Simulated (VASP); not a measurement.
Calculation: r2SCAN+rVV10, VASP's PBE PAW potentials (set 64) (plane waves; VASP 6.6.1).

The input files of a VASP run:

**INCAR**
```
SYSTEM  =  Sn
PREC  =  Accurate; ENCUT  =  520; LREAL  =  F
LASPH  =  T
EDIFF  =  1E-6; NELM  =  100; ALGO  =  Normal
LMAXMIX  =  4; LMIXTAU  =  T
ISMEAR  =  0; SIGMA  =  0.05
METAGGA  =  R2SCAN; LUSE_VDW  =  T; BPARAM  =  11.95
CPARAM  =  0.0093
IBRION  =  2; NSW  =  60; ISIF  =  3
EDIFFG  =  -0.01
LWAVE  =  F; LCHARG  =  F
```

File KPOINTS:
```
Automatic mesh
0
Gamma
6 6 6
0 0 0
```

**POSCAR**
```
Sn
1
    0.0000000000     3.2445000000     3.2445000000
    3.2445000000     0.0000000000     3.2445000000
    3.2445000000     3.2445000000     0.0000000000
Sn
2
Direct
  0.0000000000   0.0000000000   0.0000000000
  0.2500000000   0.2500000000   0.2500000000
```

POTCAR, in this order: Sn_d (PBE.64 set). Program: vasp_std.

The resulting files:

File OUTCAR:
```
 ion  position               nearest neighbor table
   1  0.000  0.000  0.000-   2 2.81   2 2.81   2 2.81   2 2.81
   2  0.250  0.250  0.250-   1 2.81   1 2.81   1 2.81   1 2.81
  LATTYP: Found a face centered cubic cell.
 ALAT       =     6.4890000000
 Subroutine PRICEL returns:
 Original cell was already a primitive cell.
 Subroutine GETGRP returns: Found 48 space group operations
The static configuration has the point symmetry T_d .
 The point group associated with its full space group is O_h .
The dynamic configuration has the point symmetry T_d .
 Subroutine INISYM returns: Found 48 space group operations
 Subroutine IBZKPT returns following result:
 Found     16 irreducible k-points:

 Following reciprocal coordinates:
            Coordinates               Weight
  0.000000  0.000000  0.000000      1.000000
  0.166667  0.000000  0.000000      8.000000
  0.333333  0.000000  0.000000      8.000000
  0.500000  0.000000  0.000000      4.000000
  0.166667  0.166667  0.000000      6.000000
  0.333333  0.166667  0.000000     24.000000
  0.500000  0.166667  0.000000     24.000000
 -0.333333  0.166667  0.000000     24.000000
 -0.166667  0.166667  0.000000     12.000000
  0.333333  0.333333  0.000000      6.000000
  0.500000  0.333333  0.000000     24.000000
 -0.333333  0.333333  0.000000     12.000000
  0.500000  0.500000  0.000000      3.000000
  0.500000  0.333333  0.166667     24.000000
 -0.333333  0.333333  0.166667     24.000000
 -0.333333  0.500000  0.166667     12.000000
   k-points           NKPTS =     16   k-points in BZ     NKDIM =     16   number of bands    NBANDS=     18
   number of dos      NEDOS =    301   number of ions     NIONS =      2
   total plane-waves  NPLWV =  46656
   dimension x,y,z NGX =    36 NGY =   36 NGZ =   36
   dimension x,y,z NGXF=    72 NGYF=   72 NGZF=   72
   ions per type =               2
   PREC   = accura    normal or accurate (medium, high low for compatibility)
   ISTART =      0    job   : 0-new  1-cont  2-samecut
   ICHARG =      2    charge: 1-file 2-atom 10-const
   ISPIN  =      1    spin polarized calculation?
   LNONCOLLINEAR =      F non collinear calculations
   LSORBIT =      F    spin-orbit coupling
   INIWAV =      1    electr: 0-lowe 1-rand  2-diag
   ENCUT  =  520.0 eV  38.22 Ry    6.18 a.u.   8.53  8.53  8.53*2*pi/ulx,y,z
   NELM   =    100;   NELMIN=  2; NELMDL= -5     # of ELM steps
   EDIFF  = 0.1E-05   stopping-criterion for ELM
   LREAL  =      F    real-space projection
   NLSPLINE    = F    spline interpolate recip. space projectors
   LMAXMIX     =    4 max onsite mixed and CHGCAR
   VOSKOWN=      0    Vosko Wilk Nusair interpolation
   EDIFFG = -.1E-01   stopping-criterion for IOM
   NSW    =     60    number of steps for IOM
   NBLOCK =      1;   KBLOCK =     60    inner block; outer block
   IBRION =      2    ionic relax: 0-MD 1-quasi-New 2-CG
   NFREE  =      1    steps in history (QN), initial steepest desc. (CG)
   ISIF   =      3    stress and relaxation
   ISYM   =      2    0-nonsym 1-usesym 2-fastsym
   TEIN   =    0.0    initial temperature
   TEBEG  =    0.0;   TEEND  =   0.0 temperature during run
   SMASS  =  -3.00    Nose mass-parameter (am)
   PSTRESS=    0.0 pullay stress
   NELECT =      28.0000    total number of electrons
   EFERMI =   0.00;   METHOD = LEGACY
   ISMEAR =     0;   SIGMA  =   0.05  broadening in eV -4-tet -1-fermi 0-gaus
   IALGO  =     38    algorithm
   LDIAG  =      T    sub-space diagonalisation (order eigenvalues)
   IMIX   =      4    mixing-type and parameters
     AMIX     =   0.40;   BMIX     =  1.00
     AMIX_MAG =   1.60;   BMIX_MAG =  1.00
     AMIN     =   0.10
   METAGGA = R2SCAN    functional components
   VOSKOWN =     0    Vosko Wilk Nusair interpolation
...
```

File OSZICAR:
```
       N       E                     dE             d eps       ncg     rms          rms(c)
DAV:   1     0.160202573038E+03    0.16020E+03   -0.15340E+04   576   0.224E+03
DAV:   2    -0.339708582780E+02   -0.19417E+03   -0.19211E+03   580   0.439E+02
DAV:   3    -0.522764312423E+02   -0.18306E+02   -0.18156E+02   660   0.147E+02
DAV:   4    -0.528465078511E+02   -0.57008E+00   -0.56836E+00   654   0.274E+01
DAV:   5    -0.528710587229E+02   -0.24551E-01   -0.24545E-01   802   0.522E+00    0.499E+00
DAV:   6    -0.487338649816E+02    0.41372E+01   -0.14194E+00   626   0.221E+01    0.239E+00
DAV:   7    -0.482355269023E+02    0.49834E+00   -0.51639E-01   604   0.906E+00    0.943E-01
DAV:   8    -0.486854125500E+02   -0.44989E+00   -0.35640E-01   578   0.606E+00    0.369E-01
DAV:   9    -0.486307519342E+02    0.54661E-01   -0.18538E-02   584   0.128E+00    0.259E-01
DAV:  10    -0.486289327496E+02    0.18192E-02   -0.11950E-03   614   0.368E-01    0.240E-01
DAV:  11    -0.486331047631E+02   -0.41720E-02   -0.16589E-03   604   0.499E-01    0.121E-01
DAV:  12    -0.486423147852E+02   -0.92100E-02   -0.38048E-03   576   0.528E-01    0.448E-02
DAV:  13    -0.486425919659E+02   -0.27718E-03   -0.85843E-05   792   0.869E-02    0.449E-02
DAV:  14    -0.486427924163E+02   -0.20045E-03   -0.30872E-05   576   0.604E-02    0.297E-02
DAV:  15    -0.486429237297E+02   -0.13131E-03   -0.24203E-04   576   0.139E-01    0.127E-02
DAV:  16    -0.486430485960E+02   -0.12487E-03   -0.35682E-05   576   0.486E-02    0.353E-03
DAV:  17    -0.486430509101E+02   -0.23141E-05   -0.21748E-06   472   0.142E-02    0.178E-03
DAV:  18    -0.486430512844E+02   -0.37432E-06   -0.12406E-07   290   0.425E-03
   1 F= -.48643051E+02 E0= -.48642865E+02  d E =-.486431E+02
       N       E                     dE             d eps       ncg     rms          rms(c)
DAV:   1    -0.489480898618E+02   -0.30504E+00   -0.70837E+00   628   0.490E+01    0.294E+00
DAV:   2    -0.487079929290E+02    0.24010E+00   -0.40346E-01   722   0.112E+01    0.136E+00
DAV:   3    -0.486451078622E+02    0.62885E-01   -0.18225E-01   742   0.720E+00    0.213E-01
DAV:   4    -0.486080886447E+02    0.37019E-01   -0.30706E-02   576   0.165E+00    0.528E-02
DAV:   5    -0.486470003559E+02   -0.38912E-01   -0.14608E-02   576   0.863E-01    0.299E-02
DAV:   6    -0.486449155415E+02    0.20848E-02   -0.10779E-03   576   0.321E-01    0.317E-02
DAV:   7    -0.486465260709E+02   -0.16105E-02   -0.41331E-04   576   0.200E-01    0.136E-02
DAV:   8    -0.486468834488E+02   -0.35738E-03   -0.14051E-04   578   0.114E-01    0.337E-03
DAV:   9    -0.486468853714E+02   -0.19227E-05   -0.24244E-05   588   0.587E-02    0.564E-03
DAV:  10    -0.486468954274E+02   -0.10056E-04   -0.16161E-06   480   0.152E-02    0.197E-03
DAV:  11    -0.486468986137E+02   -0.31863E-05   -0.26531E-06   446   0.163E-02    0.141E-03
DAV:  12    -0.486468990460E+02   -0.43234E-06   -0.11419E-07   288   0.490E-03
   2 F= -.48646899E+02 E0= -.48646567E+02  d E =-.384776E-02
       N       E                     dE             d eps       ncg     rms          rms(c)
DAV:   1    -0.486785437168E+02   -0.31645E-01   -0.68430E-01   634   0.145E+01    0.946E-01
DAV:   2    -0.486538162154E+02    0.24728E-01   -0.43230E-02   726   0.365E+00    0.428E-01
DAV:   3    -0.486476170812E+02    0.61991E-02   -0.16943E-02   744   0.220E+00    0.698E-02
DAV:   4    -0.486469911455E+02    0.62594E-03   -0.18484E-03   576   0.441E-01    0.157E-02
DAV:   5    -0.486478681670E+02   -0.87702E-03   -0.51355E-04   576   0.227E-01    0.979E-03
DAV:   6    -0.486475332274E+02    0.33494E-03   -0.25054E-04   576   0.167E-01    0.107E-02
DAV:   7    -0.486477978725E+02   -0.26465E-03   -0.54186E-05   576   0.776E-02    0.429E-03
DAV:   8    -0.486478811901E+02   -0.83318E-04   -0.34204E-05   576   0.593E-02    0.983E-04
DAV:   9    -0.486478884663E+02   -0.72761E-05   -0.23208E-06   478   0.183E-02    0.221E-03
DAV:  10    -0.486478869219E+02    0.15444E-05   -0.23914E-07   294   0.750E-03    0.718E-04
DAV:  11    -0.486478869932E+02   -0.71316E-07   -0.15409E-07   288   0.375E-03
   3 F= -.48647887E+02 E0= -.48647616E+02  d E =-.483571E-02
```

OUTCAR:
```
------------------------ aborting loop because EDIFF is reached ----------------------------------------
  FORCE on cell =-STRESS in cart. coord.  units (eV):
  Direction    XX          YY          ZZ          XY          YZ          ZX
  --------------------------------------------------------------------------------------
  Total        0.0011782      0.0011782      0.0011782      0.0000000      0.0000000      0.0000000
  in kB        0.0270331      0.0270331      0.0270331      0.0000000      0.0000000      0.0000000
  external PRESSURE =       0.0270331 kB  Pullay stress =       0.0000000 kB
  volume of cell :       69.83
      direct lattice vectors                 reciprocal lattice vectors
    -0.000000000  3.268361553  3.268361553    -0.152981851  0.152981851  0.152981851
     3.268361553  0.000000000  3.268361553     0.152981851 -0.152981851  0.152981851
     3.268361553  3.268361553  0.000000000     0.152981851  0.152981851 -0.152981851
 POSITION                                       TOTAL-FORCE (eV/Angst)
 -----------------------------------------------------------------------------------
      0.00000      0.00000      0.00000        -0.000000     -0.000000     -0.000000
      1.63418      1.63418      1.63418         0.000000      0.000000      0.000000
 -----------------------------------------------------------------------------------
    total drift:                                0.000000      0.000000      0.000000
  FREE ENERGIE OF THE ION-ELECTRON SYSTEM (eV)
  ---------------------------------------------------
  free  energy   TOTEN  =       -48.6478869932 eV

  energy  without entropy=      -48.6473457192  energy(sigma->0) =      -48.64761636

 reached required accuracy - stopping structural energy minimisation
```
(Selected blocks of OUTCAR.)

File CONTCAR:
```
Sn
   1.00000000000000
    -0.0000000000000000    3.2683615527376668    3.2683615527376668
     3.2683615527376668    0.0000000000000000    3.2683615527376668
     3.2683615527376668    3.2683615527376668    0.0000000000000000
  Sn
     2
Direct
     0.0000000000000000    0.0000000000000000    0.0000000000000000
     0.2500000000000000    0.2500000000000000    0.2500000000000000
```

Energy and stress use the plane-wave basis of the starting cell.

The compound is Sn in the diamond structure, grey tin, stable below 13 °C. This run relaxes it. Symmetry was kept, so distortions that lower it aren't found.
